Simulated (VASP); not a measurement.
Here is the system:

```xyz
2
Lattice="0.0000 1.8225 1.7867 1.7867 0.0000 1.7867 1.7867 1.8225 0.0000" Properties=species:S:1:pos:R:3 pbc="T T T"
C      0.0000     0.0000     0.0000
C      0.8934     0.9112     0.8934
```

Level of theory: PBE GGA, VASP's PBE PAW potentials (set 64) (plane waves; VASP 6.6.1). Run with 600 eV cut-off, 12×12×12 Γ-centred mesh, Gaussian smearing of 0.050 eV, potentials C.

**Question.** Give the stress tensor in GPa (positive for a compressed cell).

**Answer.** 
```
 -2.83    0.00    0.00
  0.00  -21.12    0.00
  0.00    0.00   -2.83
```
The pressure is its mean diagonal, -8.93 GPa.

The compound is C in the diamond structure. This cell was strained or had an atom moved on purpose.
